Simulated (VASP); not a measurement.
# C₂NH₅, molecular dynamics at constant energy: which settings are enough?

C₂NH₅, molecule in box, 8 atoms in the cell. PBE, molecular dynamics; PAW potentials C, N, H (PBE set). VASP 6.6.1.

Wanted: spread of the conserved energy within 1 meV/atom.

Ensemble: NVE; Temperature set (K): 300; Hydrogen mass (amu): natural.

POSCAR:
```
H5C2N
1.0
   12.0000000000      0.0000000000      0.0000000000
    0.0000000000     13.0000000000      0.0000000000
    0.0000000000      0.0000000000     11.0000000000
C N H
2 1 5
Direct
    0.4522500000      0.5634115400      0.5051409100
    0.5467750000      0.5047269200      0.5597136400
    0.5496666700      0.4105730800      0.5878318200
    0.4774833300      0.5973269200      0.4183500000
    0.3796583300      0.5143884600      0.4902136400
    0.4284583300      0.6273269200      0.5644500000
    0.6225083300      0.5493961500      0.5771863600
    0.4753333300      0.3759038500      0.5680590900
```

## Time step (fs)

| Time step (fs) | Spread of the conserved energy (meV/atom) | Time (s) |
|---|---|---|
| 3 | no result | 55 |
| 2 | 3.3 | 65 |
| 1.5 | 1.5 | 68 |
| 1 | 0.6 | 76 |
| 0.75 | 0.3 | 80 |
| 0.5 | 0.1 | 111 |
| 0.25 (reference) | 0.0 | 206 |

Chosen: 1, the loosest value from which every tighter one stays within the tolerance.

## All choices together

| Input | Spread of the conserved energy (meV/atom) | Time (s) |
|---|---|---|
| chosen settings | 0.6 | 76 |
| reference settings throughout | 0.0 | 206 |

The tolerance is met.

## The input

INCAR:
```
SYSTEM = H5C2N
GGA      = PE             ! functional
PREC     = Normal         ! precision mode
ENCUT    = 400            ! plane-wave cutoff, eV
EDIFF    = 1E-6           ! SCF threshold, eV
NELMIN   = 4            
NELM     = 60             ! most SCF steps
ALGO     = Normal         ! electronic algorithm
LREAL    = Auto         
LASPH    = .True.         ! aspherical terms in the spheres
ISMEAR   = 0              ! smearing method
SIGMA    = 0.05           ! smearing width, eV
ISYM     = 0            
LWAVE    = .False.        ! write WAVECAR
LCHARG   = .False.        ! write CHGCAR
IBRION   = 0              ! ionic algorithm
NSW      = 40             ! ionic steps
POTIM    = 1.0            ! step
TEBEG    = 300          
MDALGO   = 1            
ANDERSEN_PROB= 0.0          
ISIF     = 0              ! what is computed and relaxed
RANDOM_SEED= 389140 0 0   
NCORE    = 4             
```

KPOINTS:
```
k-points
0
Gamma
  1 1 1
```

Commands:
```
cat potpaw_PBE.64/C/POTCAR potpaw_PBE.64/N/POTCAR potpaw_PBE.64/H/POTCAR > POTCAR
mpirun -np 4 vasp_gam > vasp.out
```

Limits: 40 fs of 8 atoms are too short for converged averages.

The chosen input took VASP 6.6.1 76 s on 4 cores (Intel Xeon 6975P-C (Granite Rapids)), a shared host.

## An input that fails: time step far too long

It runs to its end, but gives no usable result.

Changed tags against the starting input:
```
- NSW = 80
- POTIM = 0.5
+ NSW = 20
+ POTIM = 5
```
